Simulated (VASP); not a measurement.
ZnS (zinc blende):

```
ZnS
1.0
    0.00000     2.70500     2.70500
    2.70500     0.00000     2.70500
    2.70500     2.70500     0.00000
Zn S
1 1
Direct
  0.00000   0.00000   0.00000
  0.25000   0.25000   0.25000
```

The lowest empty band near Γ, direction [100], from mBJ (TB09) with spin-orbit coupling in VASP (PAW); its two spin partners are averaged. The gap over the points computed is 3.66 eV, and the next band on that side lies 3.80 eV away at the edge.

Numerical set-up: 400 eV cut-off, 9×9×9 Γ-centred mesh, Gaussian smearing of 0.050 eV, potentials Zn S.

| distance from the edge in k (1/Å) | distance in energy (meV) |
|---|---|
| 0.018 | 4.6 |
| 0.025 | 8.9 |
| 0.035 | 17.5 |
| 0.050 | 35.6 |
| 0.070 | 69.3 |

Task: Fit a parabola, E = ħ²k²/2m* (ħ²/2m0 = 3.810 eV Å²), and predict the row at 0.095 1/Å.

Result: The parabola gives an electron mass of m* = 0.269 m0, and so 127.9 meV. The run gave 125.7 meV, -2.2 meV from the fit: the band rises more slowly than a parabola away from the edge.

Left out are points under 3 meV from the edge, since the levels carry 0.1 meV, and points farther than half the way to the next band.

The compound is ZnS in the zinc blende structure. The cell was not relaxed at this level.
